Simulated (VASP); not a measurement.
Computed with PBEsol GGA, VASP's PBE PAW potentials (set 64) (plane waves; VASP 6.6.1).

A VASP calculation is set up with these files.

### KPOINTS
```
k-points along high-symmetry lines
10
Line-mode
Reciprocal
  0.000000   0.000000   0.000000 ! GAMMA
  0.500000   0.000000   0.000000 ! M

  0.500000   0.000000   0.000000 ! M
  0.333333   0.333333   0.000000 ! K

  0.333333   0.333333   0.000000 ! K
  0.000000   0.000000   0.000000 ! GAMMA

  0.000000   0.000000   0.000000 ! GAMMA
  0.000000   0.000000   0.500000 ! A

  0.000000   0.000000   0.500000 ! A
  0.500000   0.000000   0.500000 ! L

  0.500000   0.000000   0.500000 ! L
  0.333333   0.333333   0.500000 ! H

  0.333333   0.333333   0.500000 ! H
  0.000000   0.000000   0.500000 ! A

  0.500000   0.000000   0.500000 ! L
  0.500000   0.000000   0.000000 ! M

  0.333333   0.333333   0.500000 ! H
  0.333333   0.333333   0.000000 ! K
```

INCAR:
```
! general
SYSTEM  = Ta
PREC    = Accurate
ENCUT   = 400   ! plane-wave cut-off (eV)
LREAL   = .False.   ! projection in real space or not
LASPH   = .True.   ! aspherical one-centre terms
ICHARG  = 11   ! fixed density

! electronic loop
EDIFF   = 1E-7
NELM    = 100
ALGO    = Normal   ! blocked Davidson
LMAXMIX = 6   ! l cut-off of mixed one-centre charges

! smearing
ISMEAR  = 0   ! Gaussian
SIGMA   = 0.05   ! width (eV)

! functional
GGA     = PS

! output
LWAVE   = .False.
LCHARG  = .False.
LORBIT  = 11   ! lm-projected
```

POSCAR:
```
Ta
2.8670520
  0.9999998353   0.0000000000   0.0000000000
 -0.4999999176   0.8660253180   0.0000000000
  0.0000000000   0.0000000000   1.7741231815
Ta
2
Direct
  0.3333330000   0.6666670000   0.2500000000
  0.6666670000   0.3333330000   0.7500000000
```

POTCAR, in this order: Ta_pv (PBE.64 set). Program: vasp_std. Read from the step before: CHGCAR.

What VASP printed:

**OSZICAR**
```
       N       E                     dE             d eps       ncg     rms          rms(c)
DAV:   1     0.143137818195E+03    0.14314E+03   -0.11781E+04  2732   0.126E+03
DAV:   2    -0.215098918468E+02   -0.16465E+03   -0.16304E+03  3379   0.358E+02
DAV:   3    -0.244861377633E+02   -0.29762E+01   -0.29364E+01  3435   0.473E+01
DAV:   4    -0.245127305289E+02   -0.26593E-01   -0.26329E-01  3256   0.439E+00
DAV:   5    -0.245130776632E+02   -0.34713E-03   -0.34707E-03  3536   0.400E-01
DAV:   6    -0.245130863711E+02   -0.87079E-05   -0.87081E-05  3322   0.520E-02
DAV:   7    -0.245130867641E+02   -0.39304E-06   -0.39290E-06  3462   0.758E-03
DAV:   8    -0.245130867834E+02   -0.19227E-07   -0.18934E-07  2912   0.138E-03
   1 F= -.24513087E+02 E0= -.24512255E+02  d E =-.166393E-02
```

OUTCAR:
```
 val. band max:        5.8700773356   @ k =   0.4259   0.1481   0.0000

 cond. band min:       5.9180097926   @ k =   0.3333   0.0000   0.0000



 k-point     1 :       0.0000    0.0000    0.0000
  band No.  band energies     occupation
      1     -28.7977      2.00000
      2     -27.8557      2.00000
      3     -27.7473      2.00000
      4     -27.7473      2.00000
      5     -27.6519      2.00000
      6     -27.6519      2.00000
      7      -2.6252      2.00000
      8       0.6833      2.00000
      9       5.1349      2.00000
     10       5.7485      1.99990
     11       6.2921      0.00000
     12       6.2921      0.00000
     13       6.8961      0.00000
     14       6.8961      0.00000
     15       8.7457      0.00000

 k-point     2 :       0.0556    0.0000    0.0000
  band No.  band energies     occupation
      1     -28.7865      2.00000
      2     -27.8571      2.00000
      3     -27.7836      2.00000
      4     -27.7572      2.00000
      5     -27.6892      2.00000
      6     -27.6584      2.00000
      7      -2.5009      2.00000
      8       0.8174      2.00000
      9       5.1544      2.00000
     10       5.5805      2.00000
     11       6.2078      0.00000
     12       6.4106      0.00000
     13       6.7690      0.00000
     14       7.0120      0.00000
     15       8.5319      0.00000

 k-point     3 :       0.1111    0.0000    0.0000
  band No.  band energies     occupation
      1     -28.7534      2.00000
      2     -27.8878      2.00000
      3     -27.8615      2.00000
      4     -27.7951      2.00000
      5     -27.7853      2.00000
      6     -27.6774      2.00000
      7      -2.1400      2.00000
      8       1.1984      2.00000
      9       5.1132      2.00000
     10       5.1427      2.00000
     11       6.0747      0.00000
     12       6.4802      0.00000
     13       6.7626      0.00000
     14       7.3557      0.00000
     15       8.0402      0.00000

...
```

The density is held fixed in this step, so its total energy and stress have no physical meaning. Unless said otherwise, spin-orbit coupling is left out, though it shifts the bands of the heavy elements here.

The structure was generated: Ta was put into the hcp type (P6_3/mmc), which need not be its known phase. It was relaxed first. It is a metal: the band edges that VASP prints are only the sampled levels just below and above the Fermi level, not the edges of a gap.
